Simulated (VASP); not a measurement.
# SiCl₄, excitations by TDDFT: which settings are enough?

SiCl₄, molecule in box, 5 atoms in the cell. LDA, TDDFT by the Casida equation; PAW potentials Cl, Si (LDA set). VASP 6.6.1.

Wanted: first excitation within 0.05 eV.

Kernel: local xc kernel.

POSCAR:
```
SiCl4
1.0
   12.2000000000      0.0000000000      0.0000000000
    0.0000000000     12.2000000000      0.0000000000
    0.0000000000      0.0000000000     12.2000000000
Cl Si
4 1
Direct
    0.4202786866      0.4940278703      0.6451311475
    0.6348688538      0.4040032752      0.5070819631
    0.3998278734      0.4457245908      0.3796885270
    0.5450245882      0.6562409859      0.4680983623
    0.4999999980      0.5000032777      0.5000000000
```

The series start from Conduction bands in the pairs: 36; Valence bands in the pairs: 12; Vacuum around the molecule (Å): 9; Plane-wave cutoff (eV): 260. Each series keeps the choices made before it, and each single choice may use up half of a tolerance. Times cover all steps of a run.

## Conduction bands in the pairs

| Conduction bands in the pairs | First excitation (eV) | Time (s) |
|---|---|---|
| 4 | 6.415 | 16 |
| 12 | 6.412 | 16 |
| 24 | 6.410 | 16 |
| 36 | 6.405 | 16 |
| 60 | 6.401 | 21 |
| 100 (reference) | 6.395 | 23 |

## Valence bands in the pairs

| Valence bands in the pairs | First excitation (eV) | Time (s) |
|---|---|---|
| 1 | 6.431 | 15 |
| 3 | 6.422 | 15 |
| 6 | 6.420 | 15 |
| 12 (reference) | 6.415 | 16 |

## Vacuum around the molecule (Å)

| Vacuum around the molecule (Å) | First excitation (eV) | Time (s) |
|---|---|---|
| 6 | 6.327 | 5.0 |
| 9 | 6.431 | 15 |
| 12 (reference) | 6.434 | 25 |

## Plane-wave cutoff (eV)

| Plane-wave cutoff (eV) | First excitation (eV) | Time (s) |
|---|---|---|
| 190 | 6.434 | 12 |
| 230 | 6.412 | 11 |
| 260 | 6.431 | 15 |
| 320 (reference) | 6.432 | 17 |

## Question

The rows run from the loosest to the tightest. For each series: choose the loosest value from which every tighter one stays within half of the tolerance.

## Answer

- Conduction bands in the pairs: 4
- Valence bands in the pairs: 1
- Vacuum around the molecule (Å): 9
- Plane-wave cutoff (eV): 190

## All choices together

| Input | First excitation (eV) | Time (s) |
|---|---|---|
| one pair of orbitals (naive) | 6.437 | 15 |
| chosen settings | 6.434 | 12 |
| reference settings throughout | 6.407 | 87 |

The tolerance is met.

## The input

INCAR.step1:
```
SYSTEM = SiCl4
ALGO = Normal
CSHIFT = 0.1
EDIFF = 1E-7
ENCUT = 190
GGA = CA
ISMEAR = 0
LASPH = .True.
LCHARG = .False.
LOPTICS = .True.
LWAVE = .True.
NBANDS = 56
NEDOS = 2000
PREC = Accurate
SIGMA = 0.02
```

INCAR.step2:
```
SYSTEM = SiCl4
ALGO = TDHF
ANTIRES = 0
CSHIFT = 0.15
EDIFF = 1E-7
ENCUT = 190
ENCUTGW = 150
GGA = CA
IBSE = 2
ISMEAR = 0
ISTART = 1
LADDER = .False.
LASPH = .True.
LCHARG = .False.
LFXC = .True.
LHARTREE = .True.
LWAVE = .False.
NBANDS = 56
NBANDSO = 1
NBANDSV = 4
NBSEEIG = 6
NOMEGA = 1000
OMEGAMAX = 25
PREC = Accurate
PRECFOCK = Fast
SIGMA = 0.02
```

KPOINTS:
```
k-points
0
Gamma
  1 1 1
```

Commands (each step's output is kept before the next begins):
```
cat potpaw_LDA.64/Cl/POTCAR potpaw_LDA.64/Si/POTCAR > POTCAR
cp INCAR.step1 INCAR
mpirun -np 4 vasp_gam > vasp.out
cp INCAR.step2 INCAR
mpirun -np 4 vasp_gam > vasp.out
```

The naive input happens to agree within the tolerance here, in 15 s.

The chosen input took VASP 6.6.1 12 s on 4 cores (Intel Xeon Platinum 8488C (Sapphire Rapids)), a shared host.
